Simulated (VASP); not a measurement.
```
CELL_PARAMETERS angstrom
      0.00000     2.73000     2.73000
      2.73000     0.00000     2.73000
      2.73000     2.73000     0.00000
ATOMIC_POSITIONS crystal
  Ca 0.00000 0.00000 0.00000
  F  0.25000 0.25000 0.25000
  F  0.75000 0.75000 0.75000
```

The base run (VASP): PBE GGA, plane waves, VASP's PBE PAW potentials (set 64). Run with 520 eV cut-off, 8×8×8 Γ-centred mesh, Gaussian smearing of 0.050 eV, potentials Ca_sv F.

One setting is varied; ΔE counts from the highest cut-off, ENCUT = 775 (eV). VASP's energies hold a correction for the free atoms' cut-off error, so they can lie too low at a small cut-off. The base run took about 10 core-seconds. The timings are rough (shared machines, no repeats); factors under 2 mean little.

The pressure holds a Pulay error that falls with the cut-off, as the column shows.

```csv
setting,cost over the base run,electronic steps,ΔE (meV/atom),pressure (GPa)
ENCUT = 325,about 1/2,13,-53.0,-38.29
ENCUT = 300,about 1/2,13,-111.7,-59.90
ENCUT = 475,within a factor of 2,13,3.0,1.77
ENCUT = 500,within a factor of 2,13,3.9,2.40
base run,reference,13,3.8,2.61
ENCUT = 525,within a factor of 2,13,3.8,2.64
ENCUT = 775,within a factor of 2,13,0.0,2.63
ENCUT = 750,within a factor of 2,13,0.2,2.56
```

Left out are runs that failed, have no time on record or changed the cell.

The compound is CaF2 in the fluorite structure. The cell was not relaxed at this level.
